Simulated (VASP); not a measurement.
Level of theory: PBEsol GGA, VASP's PBE PAW potentials (set 64) (plane waves; VASP). For the alloy's cell: Settings: 400 eV cut-off, 4×4×4 Γ-centred mesh, tetrahedra with Blöchl corrections, potentials Cd Te S.

```
end member          E (eV/atom)  V (Å³/atom)  gap (eV)
------------------  -----------  -----------  --------
CdS (zinc blende)       -3.4060        24.72      1.01
CdTe (zinc blende)      -2.7442        34.08      0.66
```

An ordered cell with a fraction 0.25 of the second end member relaxes to

```cif
data_Cd4S3Te
_chemical_formula_sum 'Cd4 Te1 S3'
_space_group_name_H-M_alt 'P 1'
_space_group_IT_number 1
_cell_length_a 5.98827
_cell_length_b 5.98827
_cell_length_c 5.98827
_cell_angle_alpha 90.000
_cell_angle_beta 90.000
_cell_angle_gamma 90.000
loop_
_space_group_symop_operation_xyz
  'x, y, z'
loop_
_atom_site_label
_atom_site_type_symbol
_atom_site_fract_x
_atom_site_fract_y
_atom_site_fract_z
_atom_site_occupancy
Cd1 Cd 0.98562 0.98562 0.98562 1
Cd2 Cd 0.51438 0.51438 0.98562 1
Cd3 Cd 0.51438 0.98562 0.51438 1
Cd4 Cd 0.98562 0.51438 0.51438 1
Te1 Te 0.25000 0.25000 0.25000 1
S1 S 0.75000 0.75000 0.25000 1
S2 S 0.75000 0.25000 0.75000 1
S3 S 0.25000 0.75000 0.75000 1
```

Unless said otherwise, spin-orbit coupling is left out, though it shifts the bands of the heavy elements here.

Question: Work out the deviation from a linear volume from the cell and table above, and estimate the mixing energy and the gap.

Answer: Its energy is -3.2099 eV/atom, so the mixing energy is 31 meV/atom. The volume of 26.84 Å³/atom lies -0.8 % from the linear mean. The gap is 0.63 eV against a linear mean of 0.92 eV, a bowing parameter of 1.6 eV for this ordering.
